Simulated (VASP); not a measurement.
Method: PBEsol GGA, VASP's PBE PAW potentials (set 64) (plane waves; VASP).

Input for VASP

### INCAR
```
SYSTEM = Pr
PREC = Accurate; ENCUT = 480; LREAL = .FALSE.
LASPH = .TRUE.
EDIFF = 1E-7; NELM = 100; ALGO = Normal
LMAXMIX = 6
ISMEAR = 1; SIGMA = 0.1
GGA = PS
IBRION = 2; NSW = 30; ISIF = 2
EDIFFG = -0.01
LWAVE = .FALSE.; LCHARG = .FALSE.
```

### KPOINTS
```
Automatic mesh
0
Gamma
10 10 4
0 0 0
```

**POSCAR**
```
Pr
1
    3.7271462832     0.0000000000     0.0000000000
   -1.8635731416     3.2278036653     0.0000000000
    0.0000000000     0.0000000000    11.7881732661
Pr
4
Direct
  0.0000000000   0.0000000000   0.0000000000
  0.0000000000   0.0000000000   0.5000000000
  0.3333330000   0.6666670000   0.2500000000
  0.6666670000   0.3333330000   0.7500000000
```

POTCAR, in this order: Pr_3 (PBE.64 set). Program: vasp_std.

The resulting files:

File OUTCAR:
```
 ion  position               nearest neighbor table
   1  0.000  0.000  0.000-   3 3.65   4 3.65   4 3.65   3 3.65   4 3.65   3 3.65
   2  0.000  0.000  0.500-   3 3.65   4 3.65   4 3.65   3 3.65   4 3.65   3 3.65
   3  0.333  0.667  0.250-   1 3.65   2 3.65   1 3.65   2 3.65   1 3.65   2 3.65
   4  0.667  0.333  0.750-   1 3.65   2 3.65   1 3.65   2 3.65   1 3.65   2 3.65
  LATTYP: Found a hexagonal cell.
 ALAT       =     3.7271462832
 C/A-ratio  =     3.1627879268
 Subroutine PRICEL returns:
 Original cell was already a primitive cell.
 Subroutine GETGRP returns: Found 24 space group operations
The static configuration has the point symmetry D_3d.
 The point group associated with its full space group is D_6h.
The dynamic configuration has the point symmetry D_3d.
 Subroutine INISYM returns: Found 24 space group operations
 Subroutine IBZKPT returns following result:
 Found     42 irreducible k-points:

 Following reciprocal coordinates:
            Coordinates               Weight
  0.000000  0.000000  0.000000      1.000000
  0.100000 -0.000000  0.000000      6.000000
  0.200000 -0.000000  0.000000      6.000000
  0.300000 -0.000000  0.000000      6.000000
  0.400000 -0.000000  0.000000      6.000000
  0.500000  0.000000  0.000000      3.000000
  0.100000  0.100000  0.000000      6.000000
  0.200000  0.100000  0.000000     12.000000
  0.300000  0.100000  0.000000     12.000000
  0.400000  0.100000  0.000000     12.000000
  0.200000  0.200000  0.000000      6.000000
  0.300000  0.200000  0.000000     12.000000
  0.400000  0.200000  0.000000      6.000000
  0.300000  0.300000  0.000000      6.000000
  0.000000  0.000000  0.250000      2.000000
  0.100000 -0.000000  0.250000     12.000000
  0.200000 -0.000000  0.250000     12.000000
  0.300000 -0.000000  0.250000     12.000000
  0.400000 -0.000000  0.250000     12.000000
  0.500000  0.000000  0.250000      6.000000
...
```

File OSZICAR:
```
       N       E                     dE             d eps       ncg     rms          rms(c)
DAV:   1     0.368676060004E+03    0.36868E+03   -0.20364E+04  2184   0.147E+03
DAV:   2     0.704113796274E+01   -0.36163E+03   -0.35748E+03  2498   0.368E+02
DAV:   3    -0.193918584296E+02   -0.26433E+02   -0.25776E+02  3666   0.701E+01
DAV:   4    -0.209173021655E+02   -0.15254E+01   -0.15052E+01  3138   0.154E+01
DAV:   5    -0.209822999079E+02   -0.64998E-01   -0.64303E-01  3308   0.265E+00    0.708E+00
DAV:   6    -0.208041353532E+02    0.17816E+00   -0.19007E-01  2944   0.331E+00    0.387E+00
DAV:   7    -0.207195123784E+02    0.84623E-01   -0.27910E-01  3076   0.373E+00    0.341E-01
DAV:   8    -0.207203967293E+02   -0.88435E-03   -0.12430E-02  2864   0.552E-01    0.285E-01
DAV:   9    -0.207205620580E+02   -0.16533E-03   -0.48376E-03  2544   0.614E-01    0.210E-01
DAV:  10    -0.207204392902E+02    0.12277E-03   -0.12009E-03  2496   0.306E-01    0.501E-03
DAV:  11    -0.207204434294E+02   -0.41393E-05   -0.47026E-05  3320   0.267E-02    0.696E-03
DAV:  12    -0.207204446846E+02   -0.12552E-05   -0.27717E-06  2742   0.147E-02    0.392E-03
DAV:  13    -0.207204437837E+02    0.90094E-06   -0.50617E-07  2272   0.499E-03    0.125E-03
DAV:  14    -0.207204436418E+02    0.14193E-06   -0.38817E-08  1532   0.162E-03    0.571E-04
DAV:  15    -0.207204434510E+02    0.19076E-06   -0.18743E-08  1482   0.113E-03    0.701E-05
DAV:  16    -0.207204434419E+02    0.91213E-08   -0.62153E-09  1462   0.566E-04
   1 F= -.20720443E+02 E0= -.20720698E+02  d E =-.207204E+02
```

### OUTCAR
```
------------------------ aborting loop because EDIFF is reached ----------------------------------------
  FORCE on cell =-STRESS in cart. coord.  units (eV):
  Direction    XX          YY          ZZ          XY          YZ          ZX
  --------------------------------------------------------------------------------------
  Total       -1.3755607     -1.3755610     -0.7028775      0.0000000     -0.0000000      0.0000000
  in kB      -15.5403317    -15.5403346     -7.9407250      0.0000000     -0.0000000      0.0000000
  external PRESSURE =     -13.0071304 kB  Pullay stress =       0.0000000 kB
  volume of cell :      141.82
      direct lattice vectors                 reciprocal lattice vectors
     3.727146283  0.000000000  0.000000000     0.268301785  0.154904093  0.000000000
    -1.863573142  3.227803665  0.000000000     0.000000000  0.309808187  0.000000000
     0.000000000  0.000000000 11.788173266     0.000000000  0.000000000  0.084830786
 POSITION                                       TOTAL-FORCE (eV/Angst)
 -----------------------------------------------------------------------------------
      0.00000      0.00000      0.00000        -0.000000      0.000000      0.000000
      0.00000      0.00000      5.89409        -0.000000      0.000000      0.000000
     -0.00000      2.15187      2.94704         0.000000      0.000000      0.000000
      1.86358      1.07593      8.84113        -0.000000     -0.000000      0.000000
 -----------------------------------------------------------------------------------
    total drift:                               -0.000000      0.000000      0.000000
  FREE ENERGIE OF THE ION-ELECTRON SYSTEM (eV)
  ---------------------------------------------------
  free  energy   TOTEN  =       -20.7204434419 eV

  energy  without entropy=      -20.7212062350  energy(sigma->0) =      -20.72069771

 reached required accuracy - stopping structural energy minimisation
```
(Selected blocks of OUTCAR.)

OUTCAR:
```
 val. band max:        3.4989216215   @ k =   0.3000  -0.0000   0.0000

 cond. band min:       3.5306697390   @ k =   0.4000   0.2000   0.2500


 Fermi energy:         3.5110766138

 k-point     1 :       0.0000    0.0000    0.0000
  band No.  band energies     occupation
      1     -32.8537      2.00000
      2     -32.7803      2.00000
      3     -32.7637      2.00000
      4     -32.6884      2.00000
      5     -15.4115      2.00000
      6     -14.8365      2.00000
      7     -14.8241      2.00000
      8     -14.4085      2.00000
      9     -14.4085      2.00000
     10     -14.3299      2.00000
     11     -14.3299      2.00000
     12     -14.3123      2.00000
     13     -14.3123      2.00000
     14     -14.2314      2.00000
     15     -14.2314      2.00000
     16     -14.1784      2.00000
     17      -0.2708      2.00000
     18       1.1624      2.00000
     19       1.1719      2.00000
     20       1.5351      2.00000
     21       4.2769     -0.00000
     22       4.3299     -0.00000
     23       4.6495     -0.00000
     24       4.6495     -0.00000
     25       4.7025     -0.00000
     26       4.7026     -0.00000

 k-point     2 :       0.1000   -0.0000    0.0000
  band No.  band energies     occupation
      1     -32.8422      2.00000
      2     -32.7722      2.00000
      3     -32.7556      2.00000
      4     -32.6839      2.00000
      5     -15.3760      2.00000
      6     -14.8531      2.00000
      7     -14.8422      2.00000
      8     -14.4891      2.00000
      9     -14.4355      2.00000
     10     -14.3804      2.00000
     11     -14.3691      2.00000
     12     -14.3486      2.00000
     13     -14.3310      2.00000
     14     -14.3139      2.00000
     15     -14.2414      2.00000
     16     -14.1949      2.00000
     17      -0.0175      2.00000
     18       1.3882      2.00000
     19       1.3954      2.00000
     20       1.7763      2.00000
     21       3.9139     -0.00000
     22       4.1367     -0.00000
...
```

The 4f electrons are frozen in the core of the lanthanide potential, so 4f levels and their magnetism are missing. Pr is a metal here: the band edges printed are only the highest filled and lowest empty levels on the k-mesh, not a gap.

The structure comes from a computed database's Pr entry (P6_3/mmc); how it stands against other phases isn't given here. This cell was stretched on purpose by 2% along both in-plane directions, with c held fixed.
